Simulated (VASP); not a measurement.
VASP runs on ZrO2 (space group P2_1/c) share one base input (PBE GGA, plane waves, VASP's PBE PAW potentials (set 64)) and change the settings named in each case.

### KPOINTS
```
Automatic mesh
0
Gamma
4 4 3
0 0 0
```

### POSCAR
```
ZrO2
1
    5.2302690000     0.0000000000     0.0000000000
    0.0000000000     5.3054860000     0.0000000000
   -0.8867980000     0.0000000000     5.3353840000
Zr O
4 8
Direct
  0.7236900000   0.9578500000   0.7904000000
  0.2763100000   0.0421500000   0.2096000000
  0.2763100000   0.4578500000   0.7096000000
  0.7236900000   0.5421500000   0.2904000000
  0.0692100000   0.1662900000   0.8438300000
  0.9307900000   0.8337100000   0.1561700000
  0.9307900000   0.6662900000   0.6561700000
  0.0692100000   0.3337100000   0.3438300000
  0.5507000000   0.2574200000   0.0214000000
  0.4493000000   0.7425800000   0.9786000000
  0.4493000000   0.7574200000   0.4786000000
  0.5507000000   0.2425800000   0.5214000000
```

**INCAR**
```
SYSTEM = ZrO2
PREC = Accurate; ENCUT = 400; LREAL = .FALSE.
LASPH = .TRUE.
EDIFF = 1E-6; NELM = 100; ALGO = Normal
LMAXMIX = 4
ISMEAR = 0; SIGMA = 0.01
GGA = PE
ISIF = 2
LWAVE = .FALSE.; LCHARG = .FALSE.
```

POTCAR, in this order: Zr_sv O (PBE.64 set). Program: vasp_std.

```
change                                                                               E(σ→0) (eV/atom)  pressure (GPa)  largest force (eV/Å)
-----------------------------------------------------------------------------------  ----------------  --------------  --------------------
base run                                                                                      -9.6001          -11.21                 0.222
EDIFF = 1E-09, ENCUT = 560, KPOINTS 6×6×5 Γ-centred mesh                                      -9.5877               ?                     ?
EDIFF = 1E-03, ENCUT = 200, KPOINTS 8×8×8 Γ-centred mesh                                      -9.9078         -181.72                 0.376
EDIFF = 1E-04, ENCUT = 320, KPOINTS 2×2×2 Γ-centred mesh shifted by (0.5, 0.5, 0.5)           -9.6561          -34.88                 0.266
ENCUT = 240, KPOINTS 3×3×3 Γ-centred mesh                                                     -9.8738         -107.39                 0.239
```

Problem. Some entries are withheld; supply them.

Solution. 
- EDIFF = 1E-09, ENCUT = 560, KPOINTS 6×6×5 Γ-centred mesh, pressure (GPa): -5.95
- EDIFF = 1E-09, ENCUT = 560, KPOINTS 6×6×5 Γ-centred mesh, largest force (eV/Å): 0.215

Energies of different potentials or functionals have different zeros.  At 400 eV the pressure carries a Pulay error, and at 200 to 320 eV this error makes up most of the pressure.

Left out are runs that ran out of time, are held back, or changed the cell or the kind of run, fixed moments of cells without a moment, rows past the twelfth, gaps on odd meshes, pressures of charged cells and columns that move by less than the noise.

The structure comes from a computed database's ZrO2 entry. The cell was not relaxed at this level, forces remain on its atoms, its lattice was scaled by up to 2.5 %.
